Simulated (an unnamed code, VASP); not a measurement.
## InP (honeycomb InP bilayer, AB): VASP beside the unnamed code

Wanted: the spread between two codes on one cell, functional and k mesh. Of the first pair: The structure shown is the start of the unnamed-code relaxation below; VASP solves that cell, so the two are compared at the walk's first step.

Method: plane waves, with VASP 6.6.1 beside it; PBE with D3(BJ), in the unnamed code.

### Step 1. The starting structure

The cell holds 4 atoms: 2 P and 2 In. Its edges and angles: a = 4.250 Å, b = 4.250 Å, c = 39.200 Å, α = 90.0°, β = 90.0°, γ = 120.0°. Vacuum lies along c.

### Step 2. The unnamed code: relaxation, PBE with D3(BJ)

The unnamed code runs on its default PAW (the set named soft_2) files.

The two programs are compared at the cell with which this relaxation starts, whose forces are those of its first step.

input.yaml

```yaml
crystal:
  lattice:
    - [4.25, 0.0, 0.0]
    - [-2.125, 3.6806079661, 0.0]
    - [0.0, 0.0, 39.2000000002]
  atoms:
    - { symbol: P, position: [0.6666666667, 0.3333333333, 0.4477040816] }
    - { symbol: In, position: [0.3333333333, 0.6666666667, 0.4604591837] }
    - { symbol: P, position: [0.0, 0.0, 0.5395408163] }
    - { symbol: In, position: [0.6666666667, 0.3333333333, 0.5522959184] }
  periodic: [true, true, false]
kpoints:
  mp_grid: { grid: [12, 12, 1] }
hamiltonian:
  xc: pbe
  dispersion: d3bj
scf:
  occupations: { method: fermi_dirac, width: 0.05 }
  convergence: { dr2_threshold: 1.0e-09 }
relax:
  f_tol: 0.004
  max_steps: 90
  cell: {}
output:
  write_potential: true
  write_density: true
  volumetric_format: npy
```

Command:

```console
$ dft run input.yaml --threads 4 --pin off --max-ram 8192MiB --backend cpu --events-out ev --progress --plain --runs-dir out
```

Numbers of over 12 decimals in the logs are rounded to 6 here.

Log:

```text
Warning: relax.cell: scf.convergence.dr2_threshold = 1e-9 eV is looser than the 2.01197122807e-10 eV advised for a relaxation that steers and ends on the stress (1e-10 eV for each atom of the cell: 4, times the square of relax.cell.stress_2d_tol = 0.05 N/m over 14.1 Å (the atoms' height at the walk's start and 5 Å past either face), 3.546e-2 GPa, over a crystal's default 0.05). What an SCF threshold leaves in a stress goes as its square root, and in the free energy as the threshold itself, and one threshold admits the most on a small cell: [figures from the program's tests cut] Set scf.convergence.dr2_threshold to 2.01197122807e-10 eV or tighter. [rest of the remark cut]
Engine: dft, aarch64-unknown-linux-gnu
Pseudopotentials: kind: paw
Pseudopotential: P, paw, valence charge 5, recommended cutoff 420 eV (normal), P.paw
Pseudopotential: In, paw, valence charge 13, recommended cutoff 420 eV (normal), In.paw
Functional definition: PBE
  parameter kappa = 0.804
  parameter beta = 0.066725
  exchange = pbe_x(kappa = kappa, mu = beta*pi^2/3)
  correlation = pbe_c(beta = beta)
Crystal: 4 atoms, lattice volume = 613.189 Å³
Basis set: ecut = 420 eV, 11957 PW (Γ), exchange–correlation on 60×60×540 points (8 copies of the dense FFT grid, shifted against one another)
Bands: 22, of which v1, the nominal top of the filled ones, is band 18 counted from 1 (17 counted from 0)
Symmetry: 6 space group operations
Space group: P3m1 (ITA 156), of the structure as read, at distance tolerance 8.5e-5 Å
k-points: 19 of 144 (time reversal used)
Non-local potential: P, projectors of the file, l = 0: 2, l = 1: 2, l = 2: 2
Non-local potential: In, projectors of the file, l = 0: 2, l = 1: 2, l = 2: 2, l = 3: 2
PAW form: soft (Blöchl's): semilocal exchange-correlation on the pseudo side does not see the compensation charge
PAW one-centre angular grid: P, 110 points (default); XC on 64 Gauss nodes
PAW one-centre angular grid: In, 590 points (default); XC on 64 Gauss nodes
Initial density: superposition of atomic densities (neutral atoms: chi_scale 0, normalization atom), corrected by the library's trained network
Initial wavefunctions: pseudopotential atomic-orbital guess
Functional: x = pbe(κ = 0.804, μ = 0.219515), c = pbe(β = 0.066725)
SCF iter   1: F=—  HF=-12707.098912 eV  |F-HF|=—  |Δ(HF+E_count)|=         —  Δρ=1.54e-3  dr2=3.66e-2  ethr=1.77e-3  ⟨swp⟩=13.8  Hψ=3312  notcnv=0
preconditioner: auto → Resta (q_TF=auto, 1.701 Å⁻¹)  ε∞=1.5  [insulator: Δε(μ)=0.823 eV  Ē_g=12.526 eV  σ=0.050 eV  W_gap=1.00  n_scr=20 (ndim 8)  ℏωp=9.0 eV  f_vac=0.782  D(μ)=0.00/eV (n_scr^D=0)  ε∞_Penn≈1.5  vacuum switching on, ρ_ref=1.1e-2 e/Å³]
SCF iter   2: F=—  HF=-12707.097665 eV  |F-HF|=—  |Δ(HF+E_count)|=   1.25e-3  Δρ=7.87e-4  dr2=3.03e-2  ethr=1.02e-4  ⟨swp⟩=3.7  Hψ=1063  notcnv=0
SCF iter   3: F=—  HF=-12707.096059 eV  |F-HF|=—  |Δ(HF+E_count)|=   1.61e-3  Δρ=5.27e-4  dr2=1.28e-2  ethr=8.41e-5  ⟨swp⟩=3.4  Hψ=825  notcnv=0
SCF iter   4: F=—  HF=-12707.095255 eV  |F-HF|=—  |Δ(HF+E_count)|=   8.04e-4  Δρ=2.91e-4  dr2=2.24e-3  ethr=3.55e-5  ⟨swp⟩=2.1  Hψ=587  notcnv=0  defer=1
SCF iter   5: F=—  HF=-12707.095282 eV  |F-HF|=—  |Δ(HF+E_count)|=   2.66e-5  Δρ=1.05e-4  dr2=2.30e-4  ethr=6.23e-6  ⟨swp⟩=2.6  Hψ=873  notcnv=0
SCF iter   6: F=—  HF=-12707.095359 eV  |F-HF|=—  |Δ(HF+E_count)|=   7.67e-5  Δρ=3.61e-5  dr2=8.06e-6  ethr=6.40e-7  ⟨swp⟩=2.6  Hψ=728  notcnv=0
SCF iter   7: F=—  HF=-12707.095364 eV  |F-HF|=—  |Δ(HF+E_count)|=   5.72e-6  Δρ=9.90e-6  dr2=8.00e-7  ethr=2.24e-8  ⟨swp⟩=3.2  Hψ=952  notcnv=0
SCF iter   8: F=—  HF=-12707.095243 eV  |F-HF|=—  |Δ(HF+E_count)|=   1.21e-4  Δρ=3.05e-6  dr2=4.53e-8  ethr=2.22e-9  ⟨swp⟩=3.4  Hψ=892  notcnv=0
SCF iter   9: F=—  HF=-12707.095243 eV  |F-HF|=—  |Δ(HF+E_count)|=   2.29e-7  Δρ=6.65e-7  dr2=2.89e-9  ethr=1.26e-10  ⟨swp⟩=3.4  Hψ=882  notcnv=0
SCF iter  10: F=-12707.095243 eV  HF=-12707.095243 eV  |F-HF|=2.55e-11  |Δ(HF+E_count)|=   1.47e-8  Δρ=1.80e-7  dr2=2.57e-10  ethr=2.78e-12  ⟨swp⟩=11.4  Hψ=3389  notcnv=0
SCF 1 converged in 10 iterations: F = -12707.095243 eV  dr2 = 2.57e-10
  greatest PAW one-centre occupation: 0.982 electrons in one spin orbital (limit 2), on the In atom at site 1 (counted from 0), in its partial waves of l = 2
[...]
SCF iter   5: F=—  HF=-12707.115769 eV  |F-HF|=—  |Δ(HF+E_count)|=   1.27e-4  Δρ=3.94e-6  dr2=6.72e-8  ethr=4.31e-9  ⟨swp⟩=2.6  Hψ=593  notcnv=0
SCF iter   6: F=—  HF=-12707.115769 eV  |F-HF|=—  |Δ(HF+E_count)|=   4.11e-8  Δρ=1.30e-6  dr2=8.31e-9  ethr=1.87e-10  ⟨swp⟩=2.8  Hψ=861  notcnv=0
SCF iter   7: F=—  HF=-12707.115769 eV  |F-HF|=—  |Δ(HF+E_count)|=   3.12e-9  Δρ=7.06e-7  dr2=3.94e-9  ethr=2.31e-11  ⟨swp⟩=2.9  Hψ=952  notcnv=0
SCF iter   8: F=-12707.115769 eV  HF=-12707.115769 eV  |F-HF|=3.17e-10  |Δ(HF+E_count)|=   1.27e-9  Δρ=2.24e-7  dr2=3.98e-10  ethr=2.78e-12  ⟨swp⟩=8.9  Hψ=3375  notcnv=0
SCF 6 converged in 8 iterations: F = -12707.115769 eV  dr2 = 3.98e-10
relax step   6: F+E_penalty+E_count = -12707.11576943 eV  Δ(F+E_penalty+E_count) = -6.825e-6 eV  max|allowed force component| = 1.046e-3 eV/Å  Δτ_max = 0.0048 Å  P = -0.002 N/m  Ω = 600.837 Å³  energy of the carried Pulay correction = +4.826e-4 eV  fix = [c, alpha, beta]  reactions: c -0.000 N/m  (8 SCF iters, accepted)
Initial wavefunctions: pseudopotential atomic-orbital guess (no wavefunctions were taken with the density)
iter 1 solved again at ethr=7.99e-7 eV; its pass at ethr=3.10e-3 eV (dr2=2.88e-4 eV) is discarded
SCF iter   1: F=—  HF=-12707.115410 eV  |F-HF|=—  |Δ(HF+E_count)|=         —  Δρ=1.37e-5  dr2=1.96e-7  ethr=7.99e-7  ⟨swp⟩=4.2  Hψ=4878  notcnv=0
eigensolver tolerance schedule: the retry pair's looser diagonalisation over-reported the residual by 1465.02 of it (diagonalisation noise at 0.61 of the residual, at the tolerance the schedule requests for it); recorded, not acted on — ethr = c·dr2/N_el stays at c = 1.0e-1
preconditioner: auto → Resta (q_TF=auto, 1.707 Å⁻¹)  ε∞=1.5  [insulator: Δε(μ)=0.930 eV  Ē_g=12.592 eV  σ=0.050 eV  W_gap=1.00  n_scr=20 (ndim 8)  ℏωp=9.1 eV  f_vac=0.784  D(μ)=0.00/eV (n_scr^D=0)  ε∞_Penn≈1.5  vacuum switching on, ρ_ref=1.2e-2 e/Å³]
SCF iter   2: F=—  HF=-12707.115284 eV  |F-HF|=—  |Δ(HF+E_count)|=   1.25e-4  Δρ=6.30e-6  dr2=4.48e-8  ethr=5.45e-10  ⟨swp⟩=4.7  Hψ=1397  notcnv=0
SCF iter   3: F=—  HF=-12707.115284 eV  |F-HF|=—  |Δ(HF+E_count)|=   7.51e-8  Δρ=1.82e-6  dr2=1.05e-7  ethr=1.25e-10  ⟨swp⟩=3.4  Hψ=840  notcnv=0
SCF iter   4: F=—  HF=-12707.115284 eV  |F-HF|=—  |Δ(HF+E_count)|=   9.20e-9  Δρ=1.00e-6  dr2=1.93e-8  ethr=1.25e-10  ⟨swp⟩=3.2  Hψ=810  notcnv=0
SCF iter   5: F=-12707.115284 eV  HF=-12707.115284 eV  |F-HF|=1.89e-10  |Δ(HF+E_count)|=  6.44e-10  Δρ=3.32e-7  dr2=6.07e-10  ethr=2.78e-12  ⟨swp⟩=14.7  Hψ=4248  notcnv=0
SCF 7 converged in 5 iterations: F = -12707.115284 eV  dr2 = 6.07e-10
relax step   7: F+E_penalty+E_count = -12707.11528439 eV  Δ(F+E_penalty+E_count) = +4.850e-4 eV  max|allowed force component| = 9.955e-4 eV/Å  Δτ_max = 0.0000 Å  P = -0.003 N/m  Ω = 600.837 Å³  fix = [c, alpha, beta]  reactions: c -0.000 N/m  stress off target by 2.64e-3 N/m on what of the cell is left free  SCF on the basis re-selected at this cell (its energy is not comparable with the rows above)  (5 SCF iters)
basis re-selected at this cell: Δ(F+E_penalty+E_count) = +4.850e-4 eV, ΔP = -0.000 N/m vs the last step (what re-selecting the basis moved, of the pressure what is left beyond the Pulay correction that the steps carried, after the strain that the cell walked since its last selection, with what the two solves' SCF thresholds leave and, on support functions, any second-order correction that the steps lacked; it is no m [...]
WARN: The output density's exchange-correlation potential varies sharply where the density is thin. Do not read a vacuum level from v_tot or v_xc, or from such a field of the output density. On a cell that repeats whose density bears no net charge and no dipole along the vacuum's axis use v_es (v_loc + v_h of the components); under efield.dipole_correction with no amplitude use v_es + v_field, which holds any externa [...]
SCF converged after 5 iterations
Free energy (F): -12707.115284 eV
Harris-Foulkes:  -12707.115284 eV  (|F-HF|=1.89e-10)
Internal energy: -12707.115278 eV  (E = F + TS)
E sigma→0 (E₀):  -12707.115281 eV
Entropy (-TS):   -0.000007 eV (-0.002 meV/atom)
Fermi energy:    -4.506445 eV
--- Per-component energies (eV) ---
  E_band       = -528.562640
  E_kinetic    = 622.469084
  E_local      = -61856.738013  (includes V_loc(G=0)·N_el)
  E_nonlocal   = 802.264481
  E_hartree    = 30420.876089
  E_xc         = -551.224483
  E_vxc        = -316.808595  (∫ρ·V_xc dr)
  E_paw        = -9448.374108  (= ΣΔE_a)
  E_vpaw       = -621.501728  (= ΣTr[D̂ρ^β])
  E_aug_tail   = 0.000059  (compensation charges beyond the density's cutoff)
  E_ewald      = 27304.427507
  E_disp       = -0.815893  (pairwise vdW)
  E_smearing   = -0.000007  (= −TS)
  E_closure    = -0.000000  (closes the sum)
  Σ components = -12707.115284   (vs F -12707.115284, Δ=0.00e0)
--- Forces (eV/Å), atoms counted from 1 ---
  atom   1  P      0.00000000    -0.00000000     0.00000980
  atom   2  In     0.00000000     0.00000000    -0.00019926
  atom   3  P      0.00000000    -0.00000000     0.00099422
  atom   4  In     0.00000000     0.00000000    -0.00080970
  max |Σ_I F_I| component: 4.94e-6 eV/Å
--- 2D stress c σ (N/m, compression-positive) ---
       -0.002642       0.000000      -0.000000
        0.000000      -0.002642      -0.000000
       -0.000000      -0.000000      -0.000000
  P = ½ c Tr σ = -0.0026 N/m
--- Band table (eV; the first three rows and the last of 19) ---
  k-point 0: bands = [... 14 lower, -5.7335, -5.7335, -5.1005, -5.1005, -4.1093, -3.7539, -1.9128, -0.7669]
  k-point 1: bands = [... 14 lower, -5.9496, -5.8629, -5.5990, -5.2070, -3.6872, -3.1669, -1.8602, -0.9688]
  k-point 2: bands = [... 14 lower, -6.8091, -6.1725, -5.6103, -5.4745, -3.1805, -2.5858, -1.7871, -0.9733]
  k-point 18: bands = [... 14 lower, -8.4134, -7.8485, -5.5334, -5.1272, -3.1999, -2.9909, -0.0263, 0.2614]
  the weakly bound empty levels are not read free of the cell's end (no_gap_told)
--- Relaxed structure (6 steps of the walk, 6 accepted, 1 SCFs on fresh bases) ---
  F+E_penalty+E_count = -12707.11528439 eV   max|allowed force component| = 9.955e-4 eV/Å   (the final SCF, on the basis selected at the relaxed cell)
  cell:  # Å, volume = 600.8368 Å³
    - [4.206975, 0, 0]
    - [-2.103487, 3.643347, 0]
    - [0, 0, 39.2000000002]
  atoms:
    - { symbol: P, position: [0.666667, 0.333333, 0.449192] }
    - { symbol: In, position: [0.333333, 0.666667, 0.462511] }
    - { symbol: P, position: [-2.4408759893426907e-17, -1.850371707600888e-17, 0.537667] }
    - { symbol: In, position: [0.666667, 0.333333, 0.550630] }
```

The job ended after 41 s (4 threads of Arm Neoverse V2, shared host; peak memory 0.85 GiB).

### Step 3. VASP: single point, PBE with D3(BJ), start cell, pair 1

The same cell, functional, mesh and smearing now go to VASP, with its own data sets.

Lines of VASP's logs that name or quote its potential files are left out.

INCAR

```
SYSTEM = InP
PREC = Accurate
ENCUT = 400
EDIFF = 1E-06
NELM = 120
ISMEAR = -1
SIGMA = 0.05
LREAL = .FALSE.
ALGO = Normal
GGA = PE
IVDW = 12
NBANDS = 24
LORBIT = 11
LWAVE = .FALSE.
LCHARG = .FALSE.
ISIF = 2
LDIPOL = .TRUE.
IDIPOL = 3
DIPOL = 0.5 0.5 0.5
LVHAR = .TRUE.
LASPH = .TRUE.
GGA_COMPAT = .FALSE.
EFERMI = MIDGAP
NELMDL = -8
```

POSCAR

```
InP
1.0
    4.2500000000      0.0000000000      0.0000000000
   -2.1250000000      3.6806080000      0.0000000000
    0.0000000000      0.0000000000     39.2000000000
P In
2 2
Direct
    0.6666666214      0.3333332428      0.4477040816
    0.0000000000      0.0000000000      0.5395408163
    0.3333333786      0.6666667572      0.4604591837
    0.6666666214      0.3333332428      0.5522959184
```

KPOINTS

```
Automatic mesh
0
Gamma
12 12 1
0 0 0
```

The projector-augmented-wave data sets are P and In_d (PBE family, release 64).

Command:

```console
$ mpirun -np 1 vasp_std
```

Log:

```text
[banner, memory and clock lines left out]
running    1 mpi-ranks, on    1 nodes
 distrk:  each k-point on    1 cores,    1 groups
 distr:  one band on    1 cores,    1 groups

 POSCAR found type information on POSCAR P In
 POSCAR found :  2 types and       4 ions
 LDA part: xc-table for (Slater+PW92), standard interpolation
 POSCAR, INCAR and KPOINTS ok, starting setup
 FFT: planning ... GRIDC
 FFT: planning ... GRID_SOFT
 FFT: planning ... GRID
 WAVECAR not read
 entering main loop
       N       E                     dE             d eps       ncg     rms          rms(c)
DAV:   1     0.215979545536E+03    0.21598E+03   -0.12323E+04  1192   0.883E+02
DAV:   2     0.566548222047E+01   -0.21031E+03   -0.20709E+03  1104   0.261E+02
DAV:   3    -0.155833208751E+02   -0.21249E+02   -0.21146E+02  1136   0.997E+01
DAV:   4    -0.163289029264E+02   -0.74558E+00   -0.74433E+00  1200   0.230E+01
DAV:   5    -0.163613597093E+02   -0.32457E-01   -0.32453E-01  1376   0.376E+00
DAV:   6    -0.163624907339E+02   -0.11310E-02   -0.11310E-02  1456   0.626E-01
DAV:   7    -0.163625104893E+02   -0.19755E-04   -0.19755E-04  1488   0.819E-02
DAV:   8    -0.163625111216E+02   -0.63227E-06   -0.63234E-06  1136   0.140E-02    0.746E+00
DAV:   9    -0.151578601545E+02    0.12047E+01   -0.31451E+00  1496   0.253E+01    0.440E+00
DAV:  10    -0.151469649488E+02    0.10895E-01   -0.11812E+00  1320   0.666E+00    0.166E+00
DAV:  11    -0.151301000691E+02    0.16865E-01   -0.12232E-01  1256   0.325E+00    0.102E+00
DAV:  12    -0.151279100084E+02    0.21901E-02   -0.21448E-02  1328   0.845E-01    0.256E-01
DAV:  13    -0.151277345456E+02    0.17546E-03   -0.25402E-03  1328   0.405E-01    0.193E-01
DAV:  14    -0.151274100773E+02    0.32447E-03   -0.93541E-04  1216   0.215E-01    0.598E-02
[...]
DAV:  21    -0.151279243662E+02   -0.61844E-04   -0.14517E-06   880   0.669E-03    0.171E-03
DAV:  22    -0.151279713016E+02   -0.46935E-04   -0.20562E-06   864   0.463E-03    0.167E-03
DAV:  23    -0.151279888268E+02   -0.17525E-04   -0.31156E-07   856   0.269E-03    0.114E-03
DAV:  24    -0.151280021521E+02   -0.13325E-04   -0.35419E-07   800   0.194E-03    0.835E-04
DAV:  25    -0.151280084556E+02   -0.63035E-05   -0.11245E-07   824   0.162E-03    0.342E-04
DAV:  26    -0.151280125670E+02   -0.41114E-05   -0.94298E-08   720   0.120E-03    0.327E-04
DAV:  27    -0.151280145477E+02   -0.19808E-05   -0.37267E-08   776   0.706E-04    0.151E-04
DAV:  28    -0.151280153406E+02   -0.79286E-06   -0.14111E-08   752   0.475E-04
   1 F= -.15907404E+02 E0= -.15907390E+02  d E =-.279127E-04
```

[end of part 1 of 2]

[Lines on the potential files, build, host, timing and source positions are cut from VASP's logs without a mark.]

[Logs are printed without paths, hosts, clocks, repeated set-up lines and the standing remarks that a program may print on its own settings, such as how far it seeks lower states.]

[Hosts, paths, dates, database ids (printed as entryN), source tags and the programs' standing remarks are cut or masked in the printed files.]

[VASP runs that did not converge can be left out without a line of their own.]
